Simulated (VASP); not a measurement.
VASP runs on Co (hcp) share one base input (PBE GGA, plane waves, VASP's PBE PAW potentials (set 64)) and change the settings named in each case.

### POSCAR
```
Co
2.56020
  0.5000000000  -0.8660253105   0.0000000000
  0.5000000000   0.8660253105   0.0000000000
  0.0000000000   0.0000000000   1.6215139442
Co
2
direct
  0.3333330000   0.6666670000   0.2500000000
  0.6666670000   0.3333330000   0.7500000000
```

**INCAR**
```
MAGMOM = 1.8 1.8
SIGMA = 0.1   ! width (eV)
ISIF = 2
NELM = 100   ! most electronic steps
ENCUT = 400
ISMEAR = 1   ! Methfessel-Paxton
ISPIN = 2   ! spin-polarised
LASPH = T
LREAL = F   ! projection in real space or not
LMAXMIX = 4
LORBIT = 10
ALGO = Normal
PREC = Accurate
EDIFF = 1E-6   ! SCF stop (eV)
GGA = PE
LWAVE = F
LCHARG = F
SYSTEM = Co
```

KPOINTS:
```
Automatic mesh
0
Gamma
15 15 8
0 0 0
```

POTCAR, in this order: Co (PBE.64 set). Program: vasp_std.

```json
[
 {"change": "base run", "E(σ→0) (eV/atom)": "-6.9904", "pressure (GPa)": "-15.34", "moment (μB)": "3.31", "−TS (eV)": "0.0000"},
 {"change": "ISPIN = 1, the spin start removed", "E(σ→0) (eV/atom)": "-6.6890", "pressure (GPa)": "-25.20", "moment (μB)": "-", "−TS (eV)": "-0.0001"},
 {"change": "MAGMOM = 0 0", "E(σ→0) (eV/atom)": "-6.6890", "pressure (GPa)": "-25.07", "moment (μB)": "0.00", "−TS (eV)": "-0.0001"},
 {"change": "MAGMOM = 0.36 0.36", "E(σ→0) (eV/atom)": "-6.9904", "pressure (GPa)": "-15.33", "moment (μB)": "3.31", "−TS (eV)": "0.0000"},
 {"change": "MAGMOM = 3.8 3.8", "E(σ→0) (eV/atom)": "-6.9904", "pressure (GPa)": "-15.46", "moment (μB)": "3.31", "−TS (eV)": "0.0000"},
 {"change": "MAGMOM = 1.8 -1.8", "E(σ→0) (eV/atom)": "(withheld)", "pressure (GPa)": "(withheld)", "moment (μB)": "0.00", "−TS (eV)": "(withheld)"},
 {"change": "NUPDOWN = 0", "E(σ→0) (eV/atom)": "-6.6890", "pressure (GPa)": "-25.16", "moment (μB)": "0.00", "−TS (eV)": "-0.0001"},
 {"change": "NUPDOWN = 1", "E(σ→0) (eV/atom)": "(withheld)", "pressure (GPa)": "(withheld)", "moment (μB)": "1.00", "−TS (eV)": "(withheld)"},
 {"change": "NUPDOWN = 2", "E(σ→0) (eV/atom)": "-6.8284", "pressure (GPa)": "-21.79", "moment (μB)": "2.00", "−TS (eV)": "-0.0022"},
 {"change": "NUPDOWN = 3", "E(σ→0) (eV/atom)": "-6.9682", "pressure (GPa)": "-17.23", "moment (μB)": "3.00", "−TS (eV)": "0.0004"}
]
```

**Question.** Complete the blanks.

**Answer.** 
- MAGMOM = 1.8 -1.8, E(σ→0) (eV/atom): -6.7342
- MAGMOM = 1.8 -1.8, pressure (GPa): -17.56
- MAGMOM = 1.8 -1.8, −TS (eV): 0.0015
- NUPDOWN = 1, E(σ→0) (eV/atom): -6.7251
- NUPDOWN = 1, pressure (GPa): -24.33
- NUPDOWN = 1, −TS (eV): -0.0014

Left out are runs that ran out of time, are held back, or changed the cell or the kind of run, fixed moments of cells without a moment, rows past the twelfth, gaps on odd meshes, pressures of charged cells and columns that move by less than the noise.

The compound is Co in the hcp structure. The cell was not relaxed at this level and is stretched, hence the negative pressures. Moments are per cell of two atoms.
